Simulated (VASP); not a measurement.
# BPt3 (Pm-3m) in VASP: relaxation of cell and atoms with r2SCAN

Aim: the relaxation of cell and atoms of BPt3 with r2SCAN.

All numbers are computed with VASP 6.6.1; they aren't measurements. Logs are shortened: lines on timing, memory, paths and dates and some standing lists are left out, and cuts for length are marked.

### Step 1. The cell of the first run

The structure is cubic, space group Pm-3m (No. 221). Conventional cell: a = 3.792 Å, b = 3.792 Å, c = 3.792 Å, α = 90.00°, β = 90.00°, γ = 90.00°. Within 3.5 Å of B (site symmetry m-3m) lie 12 Pt at 2.68 Å. Pt (site symmetry 4/mmm) has 4 B at 2.68 Å and 8 Pt at 2.68 Å within 3.5 Å.

### Step 2. Relaxation of cell and atoms, r2SCAN

POSCAR

```
BPt3
1.0
    3.7917638222      0.0000000000      0.0000000000
    0.0000000000      3.7917638222      0.0000000000
    0.0000000000      0.0000000000      3.7917638222
B Pt
1 3
Direct
    0.0000000000      0.0000000000      0.0000000000
    0.0000000000      0.5000000000      0.5000000000
    0.5000000000      0.0000000000      0.5000000000
    0.5000000000      0.5000000000      0.0000000000
```

INCAR.step1

```
PREC = Accurate
ENCUT = 600
ISMEAR = 0
SIGMA = 0.1
LREAL = F
LASPH = T
NELM = 60
GGA = PE
ALGO = Normal
EDIFF = 1E-4
LWAVE = T
LCHARG = F
```

INCAR.step2

```
PREC = Accurate
ENCUT = 600
EDIFF = 1E-6
ISMEAR = 0
SIGMA = 0.1
LREAL = F
LASPH = T
NELM = 60
ALGO = Normal
ISIF = 3
LWAVE = F
LCHARG = F
METAGGA = R2SCAN
LMIXTAU = T
IBRION = 2
NSW = 100
EDIFFG = -0.01
ISTART = 1
```

KPOINTS

```
regular mesh
0
Gamma
  12 12 12
```

Potentials or basis: VASP PAW PBE potentials, release 64 (B, Pt).

Run with:

```bash
cat potpaw_PBE.64/B/POTCAR potpaw_PBE.64/Pt/POTCAR > POTCAR
cp INCAR.step1 INCAR
mpirun -np 1 vasp_std > vasp.out
cp INCAR.step2 INCAR
mpirun -np 1 vasp_std > vasp.out
```

OUTCAR:

```text
PREC = Accurate
   ENCUT = 600
   EDIFF = 1E-6
   ISMEAR = 0
   LREAL = F
   LASPH = T
   NELM = 60
   ISIF = 3
   METAGGA = R2SCAN
   IBRION = 2
   NSW = 100
   EDIFFG = -0.01
   ISTART = 1

 ion  position               nearest neighbor table
   1  0.000  0.000  0.000-   2 2.68   3 2.68   4 2.68   2 2.68   3 2.68   2 2.68   4 2.68   2 2.68
                             3 2.68   4 2.68   3 2.68   4 2.68
   2  0.000  0.500  0.500-   1 2.68   3 2.68   4 2.68   1 2.68   4 2.68   1 2.68   3 2.68   1 2.68
                             3 2.68   4 2.68   4 2.68   3 2.68
   3  0.500  0.000  0.500-   1 2.68   2 2.68   4 2.68   1 2.68   4 2.68   2 2.68   4 2.68   4 2.68
                             1 2.68   2 2.68   1 2.68   2 2.68
   4  0.500  0.500  0.000-   1 2.68   2 2.68   3 2.68   2 2.68   3 2.68   1 2.68   3 2.68   3 2.68
                             1 2.68   2 2.68   2 2.68   1 2.68

  LATTYP: Found a simple cubic cell.
 ALAT       =     3.7917638222

  Lattice vectors:

 A1 = (   3.7917638222,   0.0000000000,   0.0000000000)
 A2 = (   0.0000000000,   3.7917638222,   0.0000000000)
 A3 = (   0.0000000000,   0.0000000000,   3.7917638222)

Analysis of symmetry for initial positions (statically):
=====================================================================
 Subroutine PRICEL returns:
 Original cell was already a primitive cell.

 Routine SETGRP: Setting up the symmetry group for a
 simple cubic supercell.

 Subroutine GETGRP returns: Found 48 space group operations
 (whereof 48 operations were pure point group operations)
 out of a pool of 48 trial point group operations.

The static configuration has the point symmetry O_h .

Analysis of symmetry for dynamics (positions and initial velocities):
=====================================================================
 Subroutine PRICEL returns:
 Original cell was already a primitive cell.

 Routine SETGRP: Setting up the symmetry group for a
 simple cubic supercell.

 Subroutine GETGRP returns: Found 48 space group operations
 (whereof 48 operations were pure point group operations)
 out of a pool of 48 trial point group operations.

The dynamic configuration has the point symmetry O_h .

 Subroutine INISYM returns: Found 48 space group operations
 (whereof 48 operations are pure point group operations),
 and found     1 'primitive' translations

----------------------------------------------------------------------------------------

                                     Primitive cell

  volume of cell :      54.5160

  direct lattice vectors                    reciprocal lattice vectors
     3.791763822  0.000000000  0.000000000     0.263729506  0.000000000  0.000000000
     0.000000000  3.791763822  0.000000000     0.000000000  0.263729506  0.000000000
     0.000000000  0.000000000  3.791763822     0.000000000  0.000000000  0.263729506

  length of vectors
     3.791763822  3.791763822  3.791763822     0.263729506  0.263729506  0.263729506

  position of ions in fractional coordinates (direct lattice)
     0.000000000  0.000000000  0.000000000
     0.000000000  0.500000000  0.500000000
     0.500000000  0.000000000  0.500000000
     0.500000000  0.500000000  0.000000000

  ion indices of the primitive-cell ions
   primitive index   ion index
                 1           1
                 2           2
                 3           3
                 4           4

----------------------------------------------------------------------------------------

 KPOINTS: regular mesh

Automatic generation of k-mesh.
 Grid dimensions read from file:
 generate k-points for:   12   12   12

 Generating k-lattice:

  Cartesian coordinates                     Fractional coordinates (reciprocal lattice)
     0.021977459  0.000000000  0.000000000     0.083333333  0.000000000  0.000000000
     0.000000000  0.021977459  0.000000000     0.000000000  0.083333333  0.000000000
     0.000000000  0.000000000  0.021977459     0.000000000  0.000000000  0.083333333

  Length of vectors
     0.021977459  0.021977459  0.021977459

  Shift w.r.t. Gamma in fractional coordinates (k-lattice)
     0.000000000  0.000000000  0.000000000

 Subroutine IBZKPT returns following result:
 ===========================================

 Found     84 irreducible k-points:

 Following reciprocal coordinates:
            Coordinates               Weight
  0.000000  0.000000  0.000000      1.000000
  0.083333  0.000000  0.000000      6.000000
  0.166667  0.000000  0.000000      6.000000
  0.250000  0.000000  0.000000      6.000000
  0.333333  0.000000  0.000000      6.000000
  0.416667  0.000000  0.000000      6.000000
[... 16 lines left out ...]
  0.333333  0.333333  0.000000     12.000000
  0.416667  0.333333  0.000000     24.000000
 [... further k-points ...]
   k-points           NKPTS =     84   k-points in BZ     NKDIM =     84   number of bands    NBANDS=     20
   number of dos      NEDOS =    301   number of ions     NIONS =      4
   total plane-waves  NPLWV =  27000
   dimension x,y,z NGX =    30 NGY =   30 NGZ =   30
   dimension x,y,z NGXF=    60 NGYF=   60 NGZF=   60
   ions per type =               1   3
   NGX,Y,Z   is equivalent  to a cutoff of  13.15, 13.15, 13.15 a.u.
   NGXF,Y,Z  is equivalent  to a cutoff of  26.31, 26.31, 26.31 a.u.
 SYSTEM =  unknown system
   PREC   = accura    normal or accurate (medium, high low for compatibility)
   ISTART =      1    job   : 0-new  1-cont  2-samecut
   ICHARG =      0    charge: 1-file 2-atom 10-const
   ISPIN  =      1    spin polarized calculation?
   LNONCOLLINEAR =      F non collinear calculations
   LSORBIT =      F    spin-orbit coupling
   LASPH  =      T    aspherical Exc in radial PAW
   ENCUT  =  600.0 eV  44.10 Ry    6.64 a.u.   7.57  7.57  7.57*2*pi/ulx,y,z
   NELM   =     60;   NELMIN=  2; NELMDL=  0     # of ELM steps
   EDIFF  = 0.1E-05   stopping-criterion for ELM
   LREAL  =      F    real-space projection
   EDIFFG = -.1E-01   stopping-criterion for IOM
   NSW    =    100    number of steps for IOM
   IBRION =      2    ionic relax: 0-MD 1-quasi-New 2-CG
   NFREE  =      1    steps in history (QN), initial steepest desc. (CG)
   ISIF   =      3    stress and relaxation
   ISYM   =      2    0-nonsym 1-usesym 2-fastsym
   POTIM  = 0.5000    time-step for ionic-motion
   TEBEG  =    0.0;   TEEND  =   0.0 temperature during run
   PSTRESS=    0.0 pullay stress
   NELECT =      33.0000    total number of electrons
   NUPDOWN=      -1.0000    fix difference up-down
   EMIN   =  10.00;   EMAX   =-10.00  energy-range for DOS
   EFERMI =   0.00;   METHOD = LEGACY
   ISMEAR =     0;   SIGMA  =   0.10  broadening in eV -4-tet -1-fermi 0-gaus
   EFERMI_NEDOS =   21; number of points for ismear=-14 and -15
   IALGO  =     38    algorithm
   IMIX   =      4    mixing-type and parameters
     AMIX     =   0.40;   BMIX     =  1.00
     AMIX_MAG =   1.60;   BMIX_MAG =  1.00
  volume/ion in A,a.u.               =      13.63        91.97
  Fermi-wavevector in a.u.,A,eV,Ry     =   1.384857  2.617000 26.093639  1.917828
  Thomas-Fermi vector in A             =   2.509322
   LORBIT       =      0    0 simple, 1 ext, 2 COOP (PROOUT), +10 PAW based schemes
   METAGGA = R2SCAN    functional components
   LHFCALC =     F    Hartree Fock is set to
   AEXX    =    0.0000 exact exchange contribution
   IVDW    =     0    specifies the selected vdW correction
   LEPSILON=     F    determine dielectric tensor
   LRPA    =     F    only Hartree local field effects (RPA)
 conjugate gradient relaxation of ions
 non-spin polarized calculation
 Gauss-broadening in eV      SIGMA  =   0.10
  energy-cutoff  :      600.00
  volume of cell :       54.52
 maximum number of plane-waves:      1856
   NGX = 15   NGY = 15   NGZ = 15

--------------------------------------- Ionic step        1  -------------------------------------------

 number of electron      33.0000005 magnetization

 Free energy of the ion-electron system (eV)
  ---------------------------------------------------
  ext. energy  EPLUGINS =         0.00000000
  ---------------------------------------------------
  free energy    TOTEN  =      -159.99298681 eV

  energy without entropy =     -159.98158461  energy(sigma->0) =     -159.98728571

------------------------ aborting loop because EDIFF is reached ----------------------------------------

  FORCE on cell =-STRESS in cart. coord.  units (eV):
  Direction    XX          YY          ZZ          XY          YZ          ZX
  --------------------------------------------------------------------------------------
  -------------------------------------------------------------------------------------
  Total        0.2552659      0.2552659      0.2552659      0.0000000      0.0000000     -0.0000000
  in kB        7.5020416      7.5020416      7.5020416      0.0000000      0.0000000     -0.0000000
  external PRESSURE =       7.5020416 kB  Pullay stress =       0.0000000 kB
[... 61 lines left out ...]
  energy  without entropy=     -159.9799397977  energy(sigma->0) =     -159.98570997

--------------------------------------- Ionic step        3  -------------------------------------------

 number of electron      33.0000003 magnetization

 Free energy of the ion-electron system (eV)
  ---------------------------------------------------
  ext. energy  EPLUGINS =         0.00000000
  ---------------------------------------------------
  free energy    TOTEN  =      -159.99333078 eV

  energy without entropy =     -159.98188789  energy(sigma->0) =     -159.98760933

 E-fermi :  10.3195     XC(G=0): -14.1920

 val. band max:       10.3060299896   @ k =   0.2500   0.2500   0.0833
 cond. band min:      10.3243970342   @ k =   0.5000   0.1667   0.0833
 fundamental gap:      0.0183670446
 Fermi energy:        10.3194527946

 k-point     1 :       0.0000    0.0000    0.0000
  band No.  band energies     occupation
      1      -1.5776      2.00000
      2       1.6503      2.00000
      3       3.6205      2.00000
      4       3.6205      2.00000
      5       3.6205      2.00000
      6       4.0274      2.00000
[... 12 lines left out ...]
     19      11.1083      0.00000
[... 513 lines left out ...]
      4       4.2549      2.00000
      5       4.4015      2.00000
      6       4.8401      2.00000
[... 12 lines left out ...]
     19      12.3604      0.00000
     20      14.4424      0.00000

 [... further k-points ...]

------------------------ aborting loop because EDIFF is reached ----------------------------------------

  FORCE on cell =-STRESS in cart. coord.  units (eV):
  Direction    XX          YY          ZZ          XY          YZ          ZX
  --------------------------------------------------------------------------------------
  -------------------------------------------------------------------------------------
  Total        0.0063223      0.0063223      0.0063223     -0.0000000     -0.0000000      0.0000000
  in kB        0.1852967      0.1852967      0.1852967     -0.0000000     -0.0000000      0.0000000
  external PRESSURE =       0.1852967 kB  Pullay stress =       0.0000000 kB
[... 19 lines left out ...]
  FREE ENERGIE OF THE ION-ELECTRON SYSTEM (eV)
  ---------------------------------------------------
  free  energy   TOTEN  =      -159.9933307770 eV

  energy  without entropy=     -159.9818878902  energy(sigma->0) =     -159.98760933

 reached required accuracy - stopping structural energy minimisation
```

Run time: 5.4 min. Hardware: 1 thread of Intel Xeon 6975P-C (Granite Rapids), shared host; peak memory 0.25 GiB.

Results:

```yaml
Free_energy: -159.9933 eV
Relaxed_volume: 13.67 Å³/atom
Relaxed_cell: a = 3.795 Å, b = 3.795 Å, c = 3.795 Å, α = 90.00°, β = 90.00°, γ = 90.00°
Space_group_after_relaxing_to_0.1_Å: Pm-3m (No. 221)
Energy_gained_by_relaxing: 0.1 meV/atom
Ionic_steps: 3
Pressure_after_relaxing: 0.0 GPa
Band_gap_on_the_k_mesh: zero (an odd number of electrons rules out a gap without spin polarisation)
```

The path:
```
step  energy change (eV)  largest force (eV/Å)  pressure (GPa)  volume (Å³)
   1              0.0000                0.0000            0.75        54.52
   2              0.0015                0.0000           -1.64        55.02
   3             -0.0003                0.0000            0.02        54.67
```

Final structure:
```
CELL_PARAMETERS angstrom
3.79524 0.00000 0.00000
0.00000 3.79524 0.00000
0.00000 0.00000 3.79524
ATOMIC_POSITIONS crystal
B 0.00000 0.00000 0.00000
Pt 0.00000 0.50000 0.50000
Pt 0.50000 0.00000 0.50000
Pt 0.50000 0.50000 0.00000
```

Caveat: the PAW data sets were made with another functional, which shifts forces and pressure a little; spin-orbit coupling is left out, which moves the levels of the heavy elements.
